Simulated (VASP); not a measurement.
Input of a VASP 6.6.1 run:

The input INCAR:

```
SYSTEM = Si
PREC = Accurate
ENCUT = 520
EDIFF = 1E-6
ISMEAR = 0
SIGMA = 0.2
LREAL = .FALSE.
LASPH = .TRUE.
NELM = 100
ALGO = Normal
ISIF = 2
LWAVE = .FALSE.
LCHARG = .FALSE.
GGA = PE
NBANDS = 16
```

KPOINTS

```
regular mesh
0
G
  8 6 6
  0 0 0
```

File POSCAR:

```
Si
1.0
    0.0005393050     -0.0001006069      2.5040306658
    2.7052314723     -4.6879953440      0.0009951733
    2.4976627091      4.5656614060     -0.0017050991
Si
4
Direct
    0.4999914233      0.2500236045      0.2501241300
    0.5000176044      0.2499240513      0.7500633900
    0.4999954681      0.7500008135      0.2498792311
    0.4999955043      0.7500515307      0.7499332489
```

Potentials or basis: VASP PAW PBE potentials, release 64 (Si).

Command:

```sh
$ cat potpaw_PBE.64/Si/POTCAR > POTCAR
$ mpirun -np 1 vasp_std > vasp.out
```

(1) Estimate the band gap on the k mesh.

(2) Predict the pressure.

## Answers

(1) zero (band 8 reaches 13.45 eV, above the bottom of band 9 at 7.15 eV).

(2) 0.0 GPa.

Run time: the PBE single point behind this (4 atoms in its input) took 85 s on one MPI rank of Intel Xeon Platinum 8488C (Sapphire Rapids). The host was shared with other jobs.
